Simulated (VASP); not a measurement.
VASP input:

**POSCAR**
```
ZnO
1.0
  0.0000000000   2.1025149108   2.1025149108
  2.1025149108   0.0000000000   2.1025149108
  2.1025149108   2.1025149108   0.0000000000
Zn O
1 1
Cart
  0.0000000000   0.0000000000   0.0000000000
  2.1025149108   2.1025149108   2.1025149108
```

### INCAR
```
! general
SYSTEM   =  ZnO
PREC     =  Accurate
ENCUT    =  620
LREAL    =  .FALSE.
LASPH    =  .TRUE.

! electronic loop
EDIFF    =  1E-6
NELM     =  100
ALGO     =  Normal
LMAXMIX  =  4

! smearing
ISMEAR   =  0
SIGMA    =  0.05

! functional
GGA      =  PS

! ions
IBRION   =  2
NSW      =  40
ISIF     =  3
EDIFFG   =  -0.02
PSTRESS  =  100

! output
LWAVE    =  .FALSE.
LCHARG   =  .FALSE.
```

File KPOINTS:
```
Regular mesh
0
gamma
11 11 11
0 0 0
```

POTCAR, in this order: Zn O (PBE.64 set). Program: vasp_std.

Task: Write an equivalent input for the unnamed code.

Result: One equivalent input (not run):
Unnamed-code input:
```yaml
crystal:
  lattice:
    - [0.0000000, 2.1025149, 2.1025149]
    - [2.1025149, 0.0000000, 2.1025149]
    - [2.1025149, 2.1025149, 0.0000000]
  atoms:
    - { symbol: Zn, position: [0.0000000, 0.0000000, 0.0000000] }
    - { symbol: O, position: [0.5000000, 0.5000000, 0.5000000] }
kpoints:
  mp_grid: { grid: [11, 11, 11] }
hamiltonian:
  xc: pbesol
  pseudopotentials: { kind: paw }
scf:
  occupations: { method: gaussian, width: 0.05 }
  max_iter: 100
relax:
  max_steps: 40
  f_tol: 0.02
  cell: { p_target: 10 }
output: { forces: true, stress: true, eigenvalues: true }
```
Limits of the translation: each code has its own PAW files, so the cut-off isn't converted (ENCUT is set for VASP's; basis.ecutwfc is left out, and the unnamed code then takes the one that its files recommend); the unnamed code stops its SCF on the density residual and VASP on the energy change (EDIFF).

The structure was generated: ZnO was put into the rock salt type (Fm-3m), which need not be its known phase. It was relaxed first under an external pressure of 10 GPa.
